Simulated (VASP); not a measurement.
Data:

```
CELL_PARAMETERS angstrom
      1.81219    -3.13880     0.00000
      1.81219     3.13880     0.00000
      0.00000     0.00000     5.40955
ATOMIC_POSITIONS crystal
  Mn 0.00000 0.00000 0.50000
  Mn 0.00000 0.00000 0.00000
  As 0.33333 0.66667 0.25000
  As 0.66667 0.33333 0.75000
```
Starting moments (μB, in the order of the record's atoms Mn Mn As As): 2.8 2.8 -0.1 -0.1.

Method: PBE GGA with D3 dispersion (zero damping), VASP's PBE PAW potentials (set 64) (plane waves; VASP). Numerical set-up: 520 eV cut-off, Gaussian smearing of 0.050 eV, potentials Mn_pv As.

**Question.** Give the spin-up energies of bands 11 to 24 at the high-symmetry points, in eV from the Fermi level.

**Answer.** 
```tsv
band	Γ	M	K	A	L	H
11	-4.41	-4.28	-5.29	-3.62	-3.67	-4.95
12	-3.49	-4.08	-3.94	-3.62	-3.67	-4.95
13	-2.89	-3.60	-3.94	-3.62	-3.48	-3.59
14	-2.89	-3.59	-2.75	-3.62	-3.48	-3.59
15	-2.56	-2.33	-2.54	-2.38	-2.33	-2.35
16	-2.56	-2.17	-2.03	-2.38	-2.33	-2.35
17	-1.45	-1.93	-2.03	-2.38	-2.03	-1.96
18	-1.45	-1.93	-1.67	-2.38	-2.03	-1.96
19	0.19	-1.78	-1.67	-0.61	-1.68	-1.19
20	0.65	-1.50	-1.35	-0.61	-1.68	-1.19
21	0.65	-1.29	-0.20	2.48	0.76	-1.15
22	1.97	0.04	-0.20	2.48	0.76	-1.15
23	3.40	1.69	0.79	2.48	1.93	3.40
24	3.40	3.83	0.79	2.48	1.93	3.40
```

**Question.** Give the spin-down energies of bands 11 to 24 at the high-symmetry points, in eV from the Fermi level.

**Answer.** 
```
band      Γ      M      K      A      L      H
----  -----  -----  -----  -----  -----  -----
11    -3.32  -3.52  -4.70  -2.37  -2.74  -4.68
12    -1.58  -3.44  -3.25  -2.37  -2.74  -4.68
13    -0.53  -3.12  -3.25  -2.37  -2.50  -2.40
14    -0.53  -2.28  -2.68  -2.37  -2.50  -2.40
15    -0.24  -1.78  -0.43   0.13  -0.29   0.25
16    -0.24   0.50   0.47   0.13  -0.29   0.25
17     0.63   0.52   0.47   0.13   0.75   0.30
18     0.63   0.59   0.91   0.13   0.75   0.30
19     1.21   0.68   0.95   0.76   0.88   1.07
20     1.21   1.29   0.95   0.76   0.88   1.07
21     1.84   1.30   1.73   3.44   2.14   1.41
22     2.71   2.08   1.73   3.44   2.14   1.41
23     3.96   3.56   2.52   3.44   3.31   4.41
24     4.66   4.86   2.52   3.44   3.31   4.41
```

It has no gap at this level: it comes out as a metal or semimetal.

The compound is MnAs in the NiAs type structure. It was relaxed first, which changed the volume by -10 %.
